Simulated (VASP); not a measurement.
Input:

```yaml
crystal:
  lattice:
    - [2.74013, 0.00000, 0.00000]
    - [0.00000, 4.47461, 0.00000]
    - [0.00000, 0.00000, 24.10873]
  atoms:
    - { symbol: Mo, position: [0.48081, 0.50000, 0.34733] }
    - { symbol: Mo, position: [0.83154, 0.00000, 0.39232] }
    - { symbol: Mo, position: [0.18169, 0.50000, 0.44532] }
    - { symbol: Mo, position: [0.50000, 0.00000, 0.50000] }
    - { symbol: Mo, position: [0.81831, 0.50000, 0.55468] }
    - { symbol: Mo, position: [0.16846, 0.00000, 0.60768] }
    - { symbol: Mo, position: [0.51919, 0.50000, 0.65267] }
```

The numbers are results of PBE GGA, VASP's PBE PAW potentials (set 64) (plane waves; VASP), not measurements. Numerical set-up: PREC = Normal, 400 eV cut-off, 10×6×1 Γ-centred mesh, first-order Methfessel-Paxton smearing of 0.10 eV, potentials Mo_sv.

Question: Predict the energy per atom (σ→0), band gap (on the k-mesh) with the smallest direct gap where there is one.

Answer: 
```yaml
band gap (on the k-mesh): none (metal, semimetal or under 0.01 eV)
energy per atom (σ→0): -10.297 eV/atom
```

Only differences to runs with the same potentials and settings are physical.

The cell is a thin slab with vacuum, built from Mo (bcc): (211) face.
